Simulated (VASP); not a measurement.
# CrPdS2 (R3m) in VASP: single point with r2SCAN+U

Aim: the single point of CrPdS2 with r2SCAN+U.

All numbers are computed with VASP 6.6.1; they aren't measurements. Logs are shortened: lines on timing, memory, paths and dates and some standing lists are left out, and cuts for length are marked.

### Step 1. The crystal as given

It takes space group R3m (No. 160, trigonal). The conventional cell has a = 3.554 Å, b = 3.554 Å, c = 18.790 Å, α = 90.00°, β = 90.00°, γ = 120.00°. S (site symmetry 3m) is surrounded by 1 S at 2.44 Å and 3 Cr at 2.47 Å and 3 Pd at 2.47 Å. S (site symmetry 3m) is surrounded by 3 Cr at 2.31 Å and 1 S at 2.44 Å and 1 Pd at 2.44 Å. Around Cr (site symmetry 3m) lie 6 S at 2.31 to 2.47 Å. Pd (site symmetry 3m) is surrounded by 4 S at 2.44 to 2.47 Å.

The cell was built by a generator and needn't be a form met in nature.

### Step 2. Single point, r2SCAN+U

Contents of POSCAR:

```
CrPdS2
1.0
    3.5537221200      0.0000000000      0.0000000000
   -1.7768610600      3.0776161600      0.0000000000
   -1.7768610600      1.0258720500      6.2634916100
S Cr Pd
2 1 1
Direct
    0.0000000000      0.0000000000      0.0000000000
    0.1300000000      0.8700000000      0.3900000000
    0.7400000000      0.2600000000      0.2200000000
    0.2600000000      0.7400000000      0.7800000000
```

Contents of INCAR.step1:

```
SYSTEM = CrPdS2
ALGO = Normal
EDIFF = 1E-4
ENCUT = 520
GGA = PE
ISMEAR = -5
LASPH = .TRUE.
LCHARG = .FALSE.
LDAU = .TRUE.
LDAUJ = 0 0 0
LDAUL = -1 2 -1
LDAUTYPE = 2
LDAUU = 0 3.29 0
LMAXMIX = 4
LREAL = .FALSE.
LWAVE = .TRUE.
NELM = 150
PREC = Accurate
SIGMA = 0.0222
```

Contents of INCAR.step2:

```
SYSTEM = CrPdS2
ALGO = Normal
EDIFF = 1E-6
ENCUT = 520
ISIF = 2
ISMEAR = -1
ISTART = 1
LASPH = .TRUE.
LCHARG = .FALSE.
LDAU = .TRUE.
LDAUJ = 0 0 0
LDAUL = -1 2 -1
LDAUPRINT = 1
LDAUTYPE = 2
LDAUU = 0 3.29 0
LMAXMIX = 4
LMIXTAU = .TRUE.
LORBIT = 10
LREAL = .FALSE.
LWAVE = .FALSE.
METAGGA = R2SCAN
NELM = 150
PREC = Accurate
SIGMA = 0.0222
```

Contents of KPOINTS:

```
k-points
0
G
  6 6 6
  0 0 0
```

Potentials or basis: VASP PAW PBE potentials, release 64 (S, Cr_pv, Pd).

Command:

```bash
$ cat potpaw_PBE.64/S/POTCAR potpaw_PBE.64/Cr_pv/POTCAR potpaw_PBE.64/Pd/POTCAR > POTCAR
$ cp INCAR.step1 INCAR
$ mpirun -np 1 vasp_std > vasp.out
$ cp INCAR.step2 INCAR
$ mpirun -np 1 vasp_std > vasp.out
```

OUTCAR:

```text
SYSTEM = CrPdS2
   EDIFF = 1E-6
   ENCUT = 520
   ISIF = 2
   ISMEAR = -1
   ISTART = 1
   LASPH = .TRUE.
   LORBIT = 10
   LREAL = .FALSE.
   METAGGA = R2SCAN
   NELM = 150
   PREC = Accurate

 ion  position               nearest neighbor table
   1  0.000  0.000  0.000-   2 2.44   3 2.47   4 2.47   3 2.47   4 2.47   3 2.47   4 2.47
   2  0.130  0.870  0.390-   3 2.31   3 2.31   3 2.31   4 2.44   1 2.44
   3  0.740  0.260  0.220-   2 2.31   2 2.31   2 2.31   1 2.47   1 2.47   1 2.47
   4  0.260  0.740  0.780-   2 2.44   1 2.47   1 2.47   1 2.47

  LATTYP: Found a trigonal (rhomboedric) cell.
 ALAT       =     6.5909772448
 COS(alpha) =     0.8546423572

  Lattice vectors:

 A1 = (   0.0000000000,  -2.0517441100,   6.2634916100)
 A2 = (   1.7768610600,   1.0258720500,   6.2634916100)
 A3 = (  -1.7768610600,   1.0258720500,   6.2634916100)

Analysis of symmetry for initial positions (statically):
=====================================================================
 Subroutine PRICEL returns:
 Original cell was already a primitive cell.

 Routine SETGRP: Setting up the symmetry group for a
 trigonal (rhombohedral) supercell.

 Subroutine GETGRP returns: Found  6 space group operations
 (whereof  6 operations were pure point group operations)
 out of a pool of 12 trial point group operations.

The static configuration has the point symmetry C_3v.

Analysis of symmetry for dynamics (positions and initial velocities):
=====================================================================
 Subroutine PRICEL returns:
 Original cell was already a primitive cell.

 Routine SETGRP: Setting up the symmetry group for a
 trigonal (rhombohedral) supercell.

 Subroutine GETGRP returns: Found  6 space group operations
 (whereof  6 operations were pure point group operations)
 out of a pool of 12 trial point group operations.

The dynamic configuration has the point symmetry C_3v.

 Subroutine INISYM returns: Found  6 space group operations
 (whereof  6 operations are pure point group operations),
 and found     1 'primitive' translations

[... 160 lines left out ...]
 occupancies and eigenvectors

  o =  0.2472  v = -0.0561 -0.0000  0.0000 -0.9984 -0.0000  0.0000  0.0000  0.0000  0.0000  0.0000      0.0000  0.0000  0.0000  0.0000  0.0000  0.0000  0.0000  0.0000  0.0000  0.0000
  o =  0.2472  v =  0.0000  0.0000  0.0000  0.0000  0.0000 -0.0561 -0.0000  0.0000 -0.9984 -0.0000      0.0000  0.0000  0.0000  0.0000  0.0000  0.0000  0.0000  0.0000  0.0000  0.0000
  o =  0.2472  v =  0.0000 -0.9984  0.0000  0.0000 -0.0561  0.0000  0.0000  0.0000  0.0000  0.0000      0.0000  0.0000  0.0000  0.0000  0.0000  0.0000  0.0000  0.0000  0.0000  0.0000
  o =  0.2472  v =  0.0000  0.0000  0.0000  0.0000  0.0000  0.0000 -0.9984  0.0000  0.0000 -0.0561      0.0000  0.0000  0.0000  0.0000  0.0000  0.0000  0.0000  0.0000  0.0000  0.0000
  o =  0.3822  v =  0.0000  0.0000  0.0000  0.0000  0.0000  0.9984  0.0000  0.0000 -0.0561 -0.0000      0.0000  0.0000  0.0000  0.0000  0.0000  0.0000  0.0000  0.0000  0.0000  0.0000
  o =  0.3822  v =  0.9984  0.0000  0.0000 -0.0561 -0.0000  0.0000  0.0000  0.0000  0.0000  0.0000      0.0000  0.0000  0.0000  0.0000  0.0000  0.0000  0.0000  0.0000  0.0000  0.0000
  o =  0.3822  v =  0.0000  0.0000  0.0000  0.0000  0.0000 -0.0000  0.0561  0.0000  0.0000 -0.9984      0.0000  0.0000  0.0000  0.0000  0.0000  0.0000  0.0000  0.0000  0.0000  0.0000
  o =  0.3822  v = -0.0000  0.0561  0.0000  0.0000 -0.9984  0.0000  0.0000  0.0000  0.0000  0.0000      0.0000  0.0000  0.0000  0.0000  0.0000  0.0000  0.0000  0.0000  0.0000  0.0000
  o =  0.8417  v = -0.0000 -0.0000  1.0000  0.0000  0.0000  0.0000  0.0000  0.0000  0.0000  0.0000      0.0000  0.0000  0.0000  0.0000  0.0000  0.0000  0.0000  0.0000  0.0000  0.0000
  o =  0.8417  v =  0.0000  0.0000  0.0000  0.0000  0.0000 -0.0000 -0.0000  1.0000  0.0000  0.0000      0.0000  0.0000  0.0000  0.0000  0.0000  0.0000  0.0000  0.0000  0.0000  0.0000

 number of electron      34.0000000 magnetization

 Free energy of the ion-electron system (eV)
  ---------------------------------------------------
  ext. energy  EPLUGINS =         0.00000000
  ---------------------------------------------------
  free energy    TOTEN  =       -50.59107883 eV

  energy without entropy =      -50.58660286  energy(sigma->0) =      -50.58884084

 E-fermi :   7.1236     XC(G=0): -11.5946

 val. band max:        7.1177052387   @ k =   0.5000   0.5000   0.0000
 cond. band min:       7.1545388392   @ k =   0.3333   0.3333   0.1667
 fundamental gap:      0.0368336005
 Fermi energy:         7.1235731260

 k-point     1 :       0.0000    0.0000    0.0000
  band No.  band energies     occupation
      1     -38.0774      2.00000
      2     -38.0773      2.00000
      3     -37.4483      2.00000
      4      -9.3468      2.00000
      5      -6.7113      2.00000
      6      -0.5120      2.00000
[... 565 lines left out ...]
     20       8.7931      0.00000
     21       9.9257      0.00000

 [... further k-points ...]
[... 5 lines left out ...]
  --------------------------------------------------------------------------------------
  -------------------------------------------------------------------------------------
  Total       -2.5801645     -2.5801687      2.1585072      0.0000000     -0.0000000     -0.0000000
  in kB      -60.3453147    -60.3454138     50.4835234      0.0000000     -0.0000000     -0.0000000
  external PRESSURE =     -23.4024017 kB  Pullay stress =       0.0000000 kB

 VOLUME and BASIS-vectors are now :
 -----------------------------------------------------------------------------
  energy-cutoff  :      520.00
  volume of cell :       68.50
      direct lattice vectors                 reciprocal lattice vectors
     3.553722120  0.000000000  0.000000000     0.281395102  0.162463405  0.053218453
    -1.776861060  3.077616160  0.000000000     0.000000000  0.324926810 -0.053218453
    -1.776861060  1.025872050  6.263491610     0.000000000  0.000000000  0.159655359

 POSITION                                       TOTAL-FORCE (eV/Angst)
 -----------------------------------------------------------------------------------
      0.00000      0.00000      0.00000        -0.000000      0.000000     -1.326057
     -1.77686      3.07762      2.44276         0.000000     -0.000000      2.904903
      1.77686      1.02587      1.37797         0.000000      0.000000     -1.295526
     -1.77686      3.07762      4.88552        -0.000000      0.000000     -0.283320
 -----------------------------------------------------------------------------------
    total drift:                               -0.000198      0.000151      0.000380

  FREE ENERGIE OF THE ION-ELECTRON SYSTEM (eV)
  ---------------------------------------------------
  free  energy   TOTEN  =       -50.5910788264 eV

  energy  without entropy=      -50.5866028577  energy(sigma->0) =      -50.58884084

 total charge

# of ion       s       p       d       tot
------------------------------------------
    1        1.328   2.341   0.000   3.669
    2        1.331   2.381   0.000   3.711
    3        0.548   6.250   4.169  10.967
    4        0.385   0.344   8.628   9.357
--------------------------------------------------
tot          3.592  11.315  12.798  27.705
```

OUTCAR.step1:

```text
SYSTEM = CrPdS2
   EDIFF = 1E-4
   ENCUT = 520
   GGA = PE
   ISMEAR = -5
   LASPH = .TRUE.
[... 813 lines left out ...]
     -1.77686      3.07762      2.44276        -0.000000     -0.000000      2.663127
      1.77686      1.02587      1.37797         0.000000      0.000000     -1.251845
     -1.77686      3.07762      4.88552        -0.000000      0.000000     -0.196219
 -----------------------------------------------------------------------------------
    total drift:                               -0.000033      0.000058      0.001247

  FREE ENERGIE OF THE ION-ELECTRON SYSTEM (eV)
  ---------------------------------------------------
  free  energy   TOTEN  =       -19.4091499665 eV

  energy  without entropy=      -19.4091499665  energy(sigma->0) =      -19.40914997
```

OSZICAR.step1:

```text
N       E                     dE             d eps       ncg     rms          rms(c)
DAV:   1     0.278670203890E+03    0.27867E+03   -0.17800E+04  1352   0.158E+03
DAV:   2     0.984425426698E+00   -0.27769E+03   -0.26913E+03  1389   0.390E+02
DAV:   3    -0.221333993626E+02   -0.23118E+02   -0.22564E+02  1842   0.101E+02
DAV:   4    -0.228315645158E+02   -0.69817E+00   -0.69432E+00  1627   0.168E+01
DAV:   5    -0.228500536875E+02   -0.18489E-01   -0.18601E-01  1834   0.286E+00    0.230E+01
DAV:   6    -0.521662252111E+02   -0.29316E+02   -0.90651E+01  1832   0.954E+01    0.703E+01
DAV:   7    -0.199228584580E+02    0.32243E+02   -0.40485E+01  1817   0.934E+01    0.138E+01
DAV:   8    -0.193079293701E+02    0.61493E+00   -0.14407E+01  1612   0.290E+01    0.624E+00
DAV:   9    -0.193069935159E+02    0.93585E-03   -0.16157E+00  1511   0.102E+01    0.247E+00
DAV:  10    -0.193385057867E+02   -0.31512E-01   -0.13027E-01  1910   0.314E+00    0.166E+00
DAV:  11    -0.193742381963E+02   -0.35732E-01   -0.61457E-02  1795   0.158E+00    0.129E+00
DAV:  12    -0.194054109725E+02   -0.31173E-01   -0.63805E-02  1623   0.247E+00    0.680E-01
DAV:  13    -0.194079217539E+02   -0.25108E-02   -0.16248E-02  1830   0.961E-01    0.450E-01
DAV:  14    -0.194090728157E+02   -0.11511E-02   -0.45466E-03  1504   0.451E-01    0.219E-01
DAV:  15    -0.194091499665E+02   -0.77151E-04   -0.69319E-04  1415   0.187E-01
   1 F= -.19409150E+02 E0= -.19409150E+02  d E =0.000000E+00
```

Wall time 3.4 min (1 thread of Intel Xeon Platinum 8259CL at 2.50GHz (Skylake/Cascade Lake), shared host); peak memory 0.23 GiB.

What came out:

```yaml
Free_energy: -50.5911 eV
Pressure: -2.3 GPa
Largest_force: 2.905 eV/Å
Band_gap_on_the_k_mesh: none (metal or under the smearing width)
Valence_electrons_inside_the_program's_atomic_spheres: S 3.67, 3.71; Cr 10.97; Pd 9.36
```

Forces in eV/Å, atoms in the order of the input:
```
S    0.000  0.000 -1.326
S    0.000  0.000  2.905
Cr   0.000  0.000 -1.296
Pd   0.000  0.000 -0.283
```

Levels at points of the mesh, in eV from the Fermi level:
| k point | band 13 | band 14 | band 15 | band 16 | band 17 | band 18 | band 19 | band 20 | band 21 |
| --- | --- | --- | --- | --- | --- | --- | --- | --- | --- |
| (0.00, 0.00, 0.00) | -2.29 | -1.22 | -1.22 | -1.20 | 1.00 | 1.69 | 1.69 | 2.01 | 2.01 |
| (0.50, 0.00, 0.00) | -1.74 | -1.66 | -1.34 | -1.10 | -0.26 | -0.22 | 0.44 | 2.21 | 2.67 |
| (0.50, 0.50, 0.00) | -1.72 | -1.59 | -1.34 | -1.11 | -0.50 | -0.01 | 0.20 | 2.21 | 3.16 |
| (0.00, 0.00, 0.50) | -2.45 | -2.05 | -1.04 | -1.04 | -0.42 | 1.61 | 1.61 | 2.39 | 2.39 |

Eigenvalues of the final occupation matrices:
```tsv
site	spin	trace	eigenvalues
site 3 d	1	2.10	0.25 0.25 0.38 0.38 0.84
site 3 d	2	2.10	0.25 0.25 0.38 0.38 0.84
```

Caveat: the PAW data sets were made with another functional, which shifts forces and pressure a little; the run has no spin polarisation; U without spin polarisation on a metal has little footing; tetrahedron occupations give inexact forces and stress in metals. Spin polarisation is off, so any magnetic state and its effect on volume and gap are missing.
